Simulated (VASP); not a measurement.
Computed with LDA (Ceperley-Alder, Perdew-Zunger), VASP's LDA PAW potentials (set 64) (plane waves; VASP).

VASP ran on this input.

**INCAR**
```
ALGO  =  Normal
EDIFF  =  1E-6
EDIFFG  =  -0.02
ENCUT  =  500
IBRION  =  2
ISIF  =  3
ISMEAR  =  1
LASPH  =  .TRUE.
LCHARG  =  .FALSE.
LMAXMIX  =  6
LREAL  =  .FALSE.
LWAVE  =  .FALSE.
NELM  =  100
NSW  =  40
PREC  =  Accurate
SIGMA  =  0.1
SYSTEM  =  Cu3Au
```

### KPOINTS
```
Regular mesh
0
Gamma
  8 8 8
```

**POSCAR**
```
Cu3Au
1
    3.6748065101     0.0000000000     0.0000000000
    0.0000000000     3.6748065101     0.0000000000
   -0.0000000000     0.0000000000     3.6748065101
Cu Au
3 1
Direct
  0.0000000000   0.5000000000   0.5000000000
  0.5000000000   0.0000000000   0.5000000000
  0.5000000000   0.5000000000   0.0000000000
  0.0000000000   0.0000000000   0.0000000000
```

POTCAR, in this order: Cu Au (LDA.64 set). Program: vasp_std.

Question: What will the output report for the number of irreducible k-points (NKPTS), largest plane-wave count, number of space-group operations, FFT grid (NGX, NGY, NGZ)?

Answer: 
| Quantity | Result |
|---|---|
| number of irreducible k-points (NKPTS) | 35 |
| largest plane-wave count | 1328 |
| number of space-group operations | 48 |
| FFT grid (NGX, NGY, NGZ) | 28 × 28 × 28 |

The compound is Cu3Au in the L1_2 structure. This run relaxes it. Symmetry was kept, so distortions that lower it aren't found.
